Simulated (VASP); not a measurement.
The cell holds one K (bcc) (111) slab, with vacuum along c, ions free to move until forces fall under 0.03 eV/Å, no reconstruction beyond this cell, dipole correction on.

Data:

```xyz
10
Lattice="7.4670 0.0000 0.0000 -3.7335 6.4667 0.0000 0.0000 0.0000 30.2420" Properties=species:S:1:pos:R:3 pbc="T T T"
K      0.0000     0.0000     8.3059
K      3.7335     2.1555     9.8159
K      0.0000     4.3111    11.2723
K      0.0000     0.0000    12.8496
K      3.7335     2.1555    14.3708
K      0.0000     4.3111    15.8713
K      0.0000     0.0000    17.3924
K      3.7335     2.1555    18.9697
K      0.0000     4.3111    20.4262
K      0.0000     0.0000    21.9361
```

The numbers are results of PBE GGA, VASP's PBE PAW potentials (set 64) (plane waves; VASP), not measurements. Run with 400 eV cut-off, 5×5×1 Γ-centred mesh, first-order Methfessel-Paxton smearing of 0.10 eV, potentials K_sv.

Slab and bulk use different k-meshes, so the surface energy is good to a few per cent at best.

Predict its surface energy, work function, band gap (on the k-mesh).

```
Item                                                         Value
------------------------  ----------------------------------------
surface energy                                           0.14 J/m²
work function                                              2.19 eV
band gap (on the k-mesh)  none (metal, semimetal or under 0.01 eV)
```

The cell is a thin slab with vacuum, built from K (bcc): (111) face.
